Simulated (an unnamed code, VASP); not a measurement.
# HfO2: VASP beside the unnamed code, part 3 of 3

Wanted: the spread between two codes on one cell, functional and k mesh. The cell is taken from a series of runs on this material, whose earlier steps may have relaxed, scaled, displaced or heated it; both programs get it as it stands.

VASP 6.6.1 and the unnamed code.

So far: VASP: zone-centre phonons, PBE, pair 1; the unnamed code: zone-centre phonons, PBE, pair 1; Differences; VASP: zone-centre phonons, PBE, pair 2; the unnamed code: zone-centre phonons, PBE, pair 2; Side by side.

**8. VASP: zone-centre phonons, PBE, pair 3**

Level of this step: PBE; plane waves and PAW (Hf_pv, O) (VASP).

Second derivatives magnify differences that forces hide, and they need a tight electronic threshold.

INCAR reads:

```
SYSTEM = HfO2
PREC = Accurate
ENCUT = 600
EDIFF = 1E-08
NELM = 120
ISMEAR = 0
SIGMA = 0.01
LREAL = .FALSE.
ALGO = Normal
GGA = PE
NBANDS = 17
LASPH = .TRUE.
LORBIT = 11
LWAVE = .FALSE.
LCHARG = .FALSE.
ISIF = 2
IBRION = 8
GGA_COMPAT = .FALSE.
EFERMI = MIDGAP
NELMDL = -8
KPAR = 2
```

POSCAR reads:

```
HfO2
1.0
    3.2523832784      0.0000000000      0.0000000000
   -1.6261916392      2.8448130074      0.0000000000
    0.0000000000      0.0000000000     28.3080000000
Hf O
1 2
Direct
    0.0000000000      0.0000000000      0.3532570298
    0.3329206702      0.6658413403      0.3872580199
    0.6670793298      0.3341586597      0.3192560397
```

KPOINTS reads:

```
Automatic mesh
0
Gamma
9 9 1
0 0 0
```

The projector-augmented-wave data sets are Hf_pv and O (PBE family, release 64).

Launch:

```
$ mpirun -np 2 vasp_std
```

Numbers of over 12 decimals in the logs are rounded to 6 here.

Log:

```text
[... set-up lines as in an earlier step ...]
 entering main loop
       N       E                     dE             d eps       ncg     rms          rms(c)
DAV:   1     0.155673041802E+03    0.15567E+03   -0.10708E+04  1050   0.107E+03
DAV:   2    -0.114214016797E+02   -0.16709E+03   -0.15978E+03  1186   0.221E+02
DAV:   3    -0.350731018716E+02   -0.23652E+02   -0.23584E+02  1026   0.869E+01
DAV:   4    -0.354686919578E+02   -0.39559E+00   -0.39461E+00  1273   0.130E+01
[...]
DAV:  27    -0.298305124833E+02   -0.18177E-06   -0.10046E-09   796   0.115E-04    0.341E-05
DAV:  28    -0.298305125090E+02   -0.25681E-07    0.45179E-11   889   0.502E-05    0.151E-05
DAV:  29    -0.298305125177E+02   -0.86811E-08    0.18356E-10   828   0.320E-05
   1 F= -.29830513E+02 E0= -.29830513E+02  d E =0.000000E+00
 Linear response reoptimize wavefunctions to high precision
DAV:   1    -0.298305125221E+02   -0.43724E-08    0.21854E-10   888   0.195E-05
DAV:   2    -0.298305125220E+02    0.58208E-10    0.22288E-10   836   0.369E-06
 Linear response DOF=           6
 Linear response progress:
[...]
RMM:  12    -0.363859815886E+00    0.54862E-07    0.25106E-08  1647   0.140E-04    0.420E-05
RMM:  13    -0.363859888482E+00   -0.72596E-07    0.19194E-07  1624   0.129E-04    0.129E-05
RMM:  14    -0.363859896048E+00   -0.75659E-08    0.87039E-08  1593   0.124E-04    0.125E-05
 first order change of Fermi-energy  -0.38960E+00
 force on displaced ion       2 direction 2 :  -0.000  -8.595   0.171
 Linear response progress:
  Degree of freedom:   6/  6
       N       E                     dE             d eps       ncg     rms          rms(c)
RMM:   1    -0.398380085765E+00   -0.39838E+00    0.28955E-01  1952   0.375E+00
RMM:   2    -0.393544856312E+00    0.48352E-02   -0.83703E-03  1400   0.588E-01    0.665E-01
RMM:   3    -0.394213293949E+00   -0.66844E-03   -0.14528E-03  1484   0.213E-01    0.424E-01
RMM:   4    -0.395813382076E+00   -0.16001E-02   -0.13241E-03  1407   0.216E-01    0.520E-02
[...]
RMM:  22    -0.394878559759E+00    0.23149E-08   -0.10674E-07  1627   0.141E-04    0.144E-06
RMM:  23    -0.394878555023E+00    0.47353E-08   -0.11749E-07  1634   0.138E-04    0.979E-07
RMM:  24    -0.394878552522E+00    0.25008E-08   -0.91123E-08  1632   0.137E-04    0.309E-07
 first order change of Fermi-energy  -0.29884E+01
 force on displaced ion       2 direction 3 :  -0.000   0.196 -14.876
 Linear response finished
```

From OUTCAR (step 8):

```text
  Total       -1.0326043     -1.7557306     -0.4761960      0.0000000      0.0089157      0.0000000
  in kB       -6.3165492    -10.7399887     -2.9129411      0.0000000      0.0545385      0.0000000
  external PRESSURE =      -6.6564930 kB  Pullay stress =       0.0000000 kB

 POSITION                                       TOTAL-FORCE (eV/Angst)
 -----------------------------------------------------------------------------------
      0.00000      0.00000     10.00000         0.000000      0.000000     -0.000000
      0.00000      1.89419     10.96250         0.000000      0.004600     -0.202512
      1.62619      0.95062      9.03750        -0.000000     -0.004600      0.202512
 -----------------------------------------------------------------------------------
    total drift:                               -0.000000     -0.000001      0.000023

[... 1 part as in an earlier step ...]

[... 1 further part left out ...]
```

**9. The unnamed code: zone-centre phonons, PBE, pair 3**

The same cell, functional and mesh now go to the unnamed code, which takes its cutoff from its data sets.

The cell is taken from a series of runs on this material, whose earlier steps may have relaxed, scaled, displaced or heated it; both programs get it as it stands.

input.yaml reads:

```yaml
crystal:
  lattice:
    - [3.2523832784, 0.0, 0.0]
    - [-1.6261916392, 2.8448130074, 0.0]
    - [0.0, 0.0, 28.308]
  atoms:
    - { symbol: Hf, position: [0.0, 0.0, 0.3532570298] }
    - { symbol: O, position: [0.3329206701, 0.6658413403, 0.3872580199] }
    - { symbol: O, position: [0.6670793299, 0.3341586597, 0.3192560397] }
  periodic: [true, true, false]
kpoints:
  mp_grid: { grid: [9, 9, 1] }
hamiltonian:
  xc: pbe
  pseudopotentials: { kind: paw, paw: { folder: soft_1 } }
scf:
  occupations: { method: fixed }
output:
  eigenvalues: true
phonons:
  method: dfpt
```

Launch:

```
$ dft run input.yaml --threads 4 --pin off --max-ram 16384MiB --backend cpu --events-out ev --progress --plain --runs-dir out
```

Log:

```text
[...]
Crystal: 3 atoms, lattice volume = 261.918 Å³
Basis set: ecut = 420 eV, 5219 PW (Γ), exchange–correlation on 48×48×384 points (8 copies of the dense FFT grid, shifted against one another)
Bands: 23, of which v1, the nominal top of the filled ones, is band 19 counted from 1 (18 counted from 0)
Symmetry: 4 space group operations
[...]
k-point 2: bands = [... 15 lower, -10.5780, -9.2981, -8.4961, -7.9190, -2.7880, -1.7813, -1.6153, -0.2193]
  k-point 24: bands = [... 15 lower, -10.2354, -9.2240, -9.0345, -7.9235, -2.4291, -2.0089, -1.1356, 1.1766]
[...]
ASR residual: 9.663e-5 → 0.000e0 eV/Å²; symmetrization residual: 4.357e-6 eV/Å²
[...]
ASR residual per site (eV/Å²): 6.10e-5 9.47e-5 9.66e-5
  Γ frequencies (cm⁻¹): 0.00 0.00 0.00 242.92 254.27 498.30 505.27 517.04 533.21
[...]
[key lines of the parts left out:]
SCF converged after 12 iterations
Free energy (F): -16861.837541 eV
Fermi energy:    -7.800574 eV
```

Elapsed: 51 s, on 4 threads of Arm Neoverse V1, shared host; peak memory 0.95 GiB.

**10. Comparison**

What differs besides the data sets and the points named for the pairs above, as far as they apply: the data sets hold 38 valence electrons in the unnamed code (on its PAW soft_1 files) and 22 in VASP. Total energies have different zeros and are not compared.

Compared:

| quantity | unnamed code | VASP | difference |
| --- | --- | --- | --- |
| optical mode 1 (cm⁻¹) | 242.9 | 239.1 | +1.61 % |
| optical mode 2 (cm⁻¹) | 254.3 | 250.4 | +1.56 % |
| optical mode 3 (cm⁻¹) | 498.3 | 493.5 | +0.98 % |
| optical mode 4 (cm⁻¹) | 505.3 | 500.5 | +0.95 % |
| optical mode 5 (cm⁻¹) | 517.0 | 512.0 | +0.99 % |
| optical mode 6 (cm⁻¹) | 533.2 | 532.5 | +0.13 % |

Modes are paired by rising frequency, not by their patterns, so a pair may set unlike modes beside each other; they are those without the splitting of longitudinal modes. Where the cell holds vacuum, a pressure given here is an average over it and none of the material.

**11. Results**

```json
{
  "r.m.s. difference of the optical zone-centre modes, each program's sorted by frequency (zone-centre phonons, PBE, pair 1)": "4.0 cm⁻¹",
  "difference in optical mode 1 to 2 (zone-centre phonons, PBE, pair 1)": "+1.4 %",
  "r.m.s. difference of the optical zone-centre modes, each program's sorted by frequency (zone-centre phonons, PBE, pair 2)": "4.1 cm⁻¹",
  "difference in optical mode 1 (zone-centre phonons, PBE, pair 2)": "+1.8 %",
  "r.m.s. difference of the optical zone-centre modes, each program's sorted by frequency (zone-centre phonons, PBE, pair 3)": "4.1 cm⁻¹",
  "difference in optical mode 1 (zone-centre phonons, PBE, pair 3)": "+1.6 %"
}
```

The r.m.s. difference of the optical zone-centre modes, each program's sorted by frequency is 4.0 cm⁻¹ (zone-centre phonons, PBE, pair 1). The data sets hold unlike numbers of valence electrons (38 in the unnamed code and 22 in VASP), so part of the differences may come from the potentials. Among the rows given in per cent, the largest difference of the zone-centre phonons, PBE, pair 1 pair is in optical mode 1 to 2, +1.4 %. Among the rows given in per cent, the largest difference of the zone-centre phonons, PBE, pair 2 pair is in optical mode 1, +1.8 %. Among the rows given in per cent, the largest difference of the zone-centre phonons, PBE, pair 3 pair is in optical mode 1, +1.6 %. Such differences can come from data sets, numerical settings and the points named under the comparisons, not from the functional's error against experiment.

[Lines on the potential files, build, host, timing and source positions are cut from VASP's logs without a mark.]

[Logs are printed without paths, hosts, clocks, repeated set-up lines and the standing remarks that a program may print on its own settings, such as how far it seeks lower states.]

[Hosts, paths, dates, database ids (printed as entryN), source tags and the programs' standing remarks are cut or masked in the printed files.]

[VASP runs that did not converge can be left out without a line of their own.]
